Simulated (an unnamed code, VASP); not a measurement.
# Zr2CO2 (Zr2CO2 MXene, 1 layer): VASP beside the unnamed code, part 2 of 2

One calculation is typed for both programs; each brings its own data sets. How far apart do they land? Of the first pair: The structure shown is the start of the unnamed-code relaxation below; VASP solves that cell, so the two are compared at the walk's first step.

VASP 6.6.1 and the unnamed code.

So far: Set-up; the unnamed code: relaxation, PBE; VASP: single point, PBE, start cell, pair 1.

### Step 3. VASP: single point, PBE, start cell, pair 1 (continued)

Level of this step: PBE; plane waves and PAW (O, Zr_sv, C) (VASP).

Numbers of over 12 decimals in the logs are rounded to 6 here.

OUTCAR, selected parts (step 3):

```text
ion  position               nearest neighbor table
   1  0.333  0.667  0.376-   3 2.24   3 2.24   3 2.24
   2  0.667  0.333  0.624-   4 2.24   4 2.24   4 2.24
   3  0.667  0.333  0.435-   1 2.24   1 2.24   1 2.24   5 2.30   5 2.30   5 2.30   4 3.22   4 3.22
                             4 3.22
   4  0.333  0.667  0.565-   2 2.24   2 2.24   2 2.24   5 2.30   5 2.30   5 2.30   3 3.22   3 3.22
                             3 3.22
   5  0.000  0.000  0.500-   3 2.30   4 2.30   3 2.30   4 2.30   3 2.30   4 2.30

  LATTYP: Found a hexagonal cell.
 ALAT       =     3.2890000000
 C/A-ratio  =     6.0665694740

 Subroutine GETGRP returns: Found 12 space group operations
 (whereof 12 operations were pure point group operations)

The static configuration has the point symmetry D_3d.

 Found     19 irreducible k-points:

   k-points           NKPTS =     19   k-points in BZ     NKDIM =     19   number of bands    NBANDS=     26

   dimension x,y,z NGX =    24 NGY =   24 NGZ =  150
   dimension x,y,z NGXF=    48 NGYF=   48 NGZF=  300

   ENCUT  =  520.0 eV  38.22 Ry    6.18 a.u.   6.12  6.12 37.10*2*pi/ulx,y,z

   NELECT =      40.0000    total number of electrons

 k-points in reciprocal lattice and weights: Automatic mesh
   0.00000000  0.00000000  0.00000000       0.007
   0.08333333  0.00000000  0.00000000       0.042
   0.16666667  0.00000000  0.00000000       0.042
   0.25000000  0.00000000  0.00000000       0.042
   0.33333333  0.00000000  0.00000000       0.042
   0.41666667  0.00000000  0.00000000       0.042
   0.50000000  0.00000000  0.00000000       0.021
   0.08333333  0.08333333  0.00000000       0.042
   0.16666667  0.08333333  0.00000000       0.083
[...]
0.33333333  0.25000000  0.00000000       0.083
   0.33333333  0.33333333  0.00000000       0.014

 dipolmoment           0.000000      0.000000     -0.000000 electrons x Angstroem

 average (electrostatic) potential at core
       1 -76.6674       2 -76.6674       3 -85.6055       4 -85.6055       5 -55.4793

 E-fermi :  -2.3579

 k-point     1 :       0.0000    0.0000    0.0000
  band No.  band energies     occupation
    ...
     16      -5.0193      2.00000
     17      -5.0193      2.00000
     18      -3.1350      2.00000
     19      -2.7002      1.99788
     20      -2.7002      1.99788
     21      -0.6003      0.00000
     22      -0.6003      0.00000
     23      -0.0715      0.00000
     24       1.5151      0.00000
     25       1.5151      0.00000
    ...

 k-point     2 :       0.0833    0.0000    0.0000
  band No.  band energies     occupation
    ...
     16      -4.9926      2.00000
     17      -4.9042      2.00000
     18      -3.1673      2.00000
     19      -3.0221      2.00000
     20      -2.9016      1.99996
     21      -0.6610      0.00000
     22      -0.3561      0.00000
     23       0.0467      0.00000
     24       1.5427      0.00000
     25       1.6091      0.00000
    ...

 k-point     3 :       0.1667    0.0000    0.0000
  band No.  band energies     occupation
    ...
     16      -4.9365      2.00000
     17      -4.6132      2.00000
     18      -4.0410      2.00000
     19      -3.2597      2.00000
     20      -2.9859      1.99999
     21      -1.0274      0.00000
     22       0.1529      0.00000
     23       0.4817      0.00000
     24       1.5809      0.00000
     25       1.9079      0.00000
    ...

  Total       -1.1873167     -1.1873171     -1.5679919      0.0000000      0.0000000      0.0000000
  in kB      -10.1768103    -10.1768135    -13.4396792      0.0000000      0.0000000      0.0000000
  external PRESSURE =     -11.2644343 kB  Pullay stress =       0.0000000 kB

  energy-cutoff  :      520.00
  volume of cell :      186.92
      direct lattice vectors                 reciprocal lattice vectors
     3.289000000  0.000000000  0.000000000     0.304043782  0.175539732  0.000000000
    -1.644500000  2.848358000  0.000000000     0.000000000  0.351079464  0.000000000
     0.000000000  0.000000000 19.952947000     0.000000000  0.000000000  0.050117910

 POSITION                                       TOTAL-FORCE (eV/Angst)
 -----------------------------------------------------------------------------------
     -0.00000      1.89891      7.50000        -0.000000     -0.000000      2.914305
      1.64450      0.94945     12.45295         0.000000      0.000000     -2.914305
      1.64450      0.94945      8.67872         0.000000      0.000000     -4.982035
     -0.00000      1.89891     11.27423         0.000000     -0.000000      4.982035
      0.00000      0.00000      9.97647         0.000000     -0.000000      0.000000
 -----------------------------------------------------------------------------------
    total drift:                               -0.000000      0.000000     -0.000000

  FREE ENERGIE OF THE ION-ELECTRON SYSTEM (eV)
  ---------------------------------------------------
  free  energy   TOTEN  =       -46.3863109675 eV

  energy  without entropy=      -46.3862830266  energy(sigma->0) =      -46.38629700

 vacuum level on the upper side and lower side of the slab         4.985         4.985

 total charge
# of ion       s       p       d       tot
------------------------------------------
    1        1.574   3.363   0.000   4.937
    2        1.574   3.363   0.000   4.937
    3        2.177   6.052   1.485   9.715
    4        2.177   6.052   1.485   9.715
    5        0.882   1.564   0.000   2.446
--------------------------------------------------
tot          8.386  20.394   2.970  31.749

[... 3 further parts left out ...]
```

### Step 4. Differences

Known differences besides the potentials themselves: the cutoff is 420 eV in the unnamed code and 520 eV in VASP. Total energies have different zeros and are not compared.

Forces (eV/Å; atoms numbered as in POSCAR):

| atom | unnamed code x, y, z | VASP x, y, z |
| --- | --- | --- |
| O1 | 0.000, 0.000, 2.938 | 0.000, 0.000, 2.914 |
| O2 | 0.000, 0.000, -2.938 | 0.000, 0.000, -2.914 |
| Zr3 | 0.000, 0.000, -4.986 | 0.000, 0.000, -4.982 |
| Zr4 | 0.000, 0.000, 4.986 | 0.000, 0.000, 4.982 |
| C5 | 0.000, 0.000, 0.000 | 0.000, 0.000, 0.000 |

The forces differ by 8.9 meV/Å r.m.s., which is 0.4 % of the r.m.s. force of 2.108 eV/Å (both taken over all components). Where the cell holds vacuum, a pressure given here is an average over it and none of the material.

### Step 5. The unnamed code: relaxation, PBE

This run makes the geometry at which the two programs are then compared.

The structure compared here is the end of the unnamed-code relaxation.

This is the run of step 2 again, met here at its other cell.

### Step 6. VASP: single point, PBE, cell relaxed in part, pair 2

The same cell, functional, mesh and smearing now go to VASP, with its own data sets.

File INCAR:

```
SYSTEM = Zr2CO2
PREC = Accurate
ENCUT = 600
EDIFF = 1E-06
NELM = 120
ISMEAR = -1
SIGMA = 0.05
LREAL = .FALSE.
ALGO = Normal
GGA = PE
NBANDS = 26
LASPH = .TRUE.
LORBIT = 11
LWAVE = .FALSE.
LCHARG = .FALSE.
ISIF = 2
LDIPOL = .TRUE.
IDIPOL = 3
DIPOL = 0.5 0.5 0.5
LVHAR = .TRUE.
GGA_COMPAT = .FALSE.
EFERMI = MIDGAP
NELMDL = -8
KPAR = 2
```

File POSCAR:

```
Zr2CO2
1.0
    3.3064675151      0.0000000000      0.0000000000
   -1.6532337575      2.8634848648      0.0000000000
    0.0000000000      0.0000000000     19.9529467956
O Zr C
2 2 1
Direct
    0.3333333333      0.6666666667      0.3838673632
    0.6666666667      0.3333333333      0.6161326368
    0.6666666667      0.3333333333      0.4299279810
    0.3333333333      0.6666666667      0.5700720190
    0.0000000000      0.0000000000      0.5000000000
```

File KPOINTS:

```
Automatic mesh
0
Gamma
12 12 1
0 0 0
```

The projector-augmented-wave data sets are O, Zr_sv and C (PBE family, release 64).

On the command line:

```bash
> mpirun -np 2 vasp_std
```

Output:

```text
[... set-up lines as in an earlier step ...]
 entering main loop
       N       E                     dE             d eps       ncg     rms          rms(c)
DAV:   1     0.445878852713E+03    0.44588E+03   -0.21362E+04  1060   0.148E+03
DAV:   2    -0.101266889617E+02   -0.45601E+03   -0.44758E+03  1242   0.395E+02
DAV:   3    -0.541799381654E+02   -0.44053E+02   -0.43767E+02  1416   0.115E+02
DAV:   4    -0.572975574115E+02   -0.31176E+01   -0.31126E+01  1686   0.269E+01
[...]
DAV:  23    -0.473634710604E+02   -0.73811E-05   -0.15363E-07   868   0.225E-03    0.602E-04
DAV:  24    -0.473634778499E+02   -0.67895E-05   -0.30505E-07   852   0.166E-03    0.274E-04
DAV:  25    -0.473634782011E+02   -0.35115E-06   -0.22855E-08   568   0.669E-04
   1 F= -.47363478E+02 E0= -.47363477E+02  d E =-.338965E-05
```

Parts of OUTCAR (step 6):

```text
  Total        0.1360538      0.1360538     -0.0141470      0.0000000      0.0000000     -0.0000000
  in kB        1.1538656      1.1538656     -0.1199802      0.0000000      0.0000000     -0.0000000
  external PRESSURE =       0.7292503 kB  Pullay stress =       0.0000000 kB

 POSITION                                       TOTAL-FORCE (eV/Angst)
 -----------------------------------------------------------------------------------
     -0.00000      1.90899      7.65929         0.000000      0.000000     -0.025521
      1.65323      0.95449     12.29366        -0.000000      0.000000      0.025521
      1.65323      0.95449      8.57833        -0.000000      0.000000      0.006365
     -0.00000      1.90899     11.37462         0.000000     -0.000000     -0.006365
      0.00000      0.00000      9.97647         0.000000      0.000000      0.000000
 -----------------------------------------------------------------------------------
    total drift:                                0.000000      0.000000      0.000000

  FREE ENERGIE OF THE ION-ELECTRON SYSTEM (eV)
  ---------------------------------------------------
  free  energy   TOTEN  =       -47.3634782011 eV

  energy  without entropy=      -47.3634748114  energy(sigma->0) =      -47.36347651

[... 1 part as in an earlier step ...]

[... 2 further parts left out ...]
[key lines of the parts left out:]
E-fermi :  -0.3941
```

### Step 7. Comparison

What differs besides the data sets and the points named for the pairs above, as far as they apply: the cutoff is 420 eV in the unnamed code and 600 eV in VASP; the unnamed code's pressure holds a Pulay correction, VASP's none. Total energies have different zeros and are not compared.

The two programs side by side:

| quantity | unnamed code | VASP | difference |
| --- | --- | --- | --- |
| pressure (GPa) | 0.03 | 0.07 | -0.05 |
| gap on the k mesh (eV) | 0.964 | 0.963 | +0.002 |

The largest component of a force difference here is 23 meV/Å. A gap on the mesh is an upper bound, since the band edges may lie between its points. Where the cell holds vacuum, a pressure given here is an average over it and none of the material.

### Step 8. Summary of results

```json
{
 "r.m.s. force difference (single point, PBE, start cell, pair 1)": "0.42 % of the r.m.s. force",
 "difference in gap on the k mesh (single point, PBE, cell relaxed in part, pair 2)": "0.0016 eV",
 "r.m.s. force difference (single point, PBE, cell relaxed in part, pair 2)": "8.5 meV/Å"
}
```

In words: The r.m.s. force difference is 8.5 meV/Å (single point, PBE, cell relaxed in part, pair 2), within the 12 meV/Å picked in this series as the mark of a large difference. How closely two codes agree says nothing of how well the functional describes the real material.

[Lines on the potential files, build, host, timing and source positions are cut from VASP's logs without a mark.]

[Logs are printed without paths, hosts, clocks, repeated set-up lines and the standing remarks that a program may print on its own settings, such as how far it seeks lower states.]

[Hosts, paths, dates, database ids (printed as entryN), source tags and the programs' standing remarks are cut or masked in the printed files.]

[VASP runs that did not converge can be left out without a line of their own.]
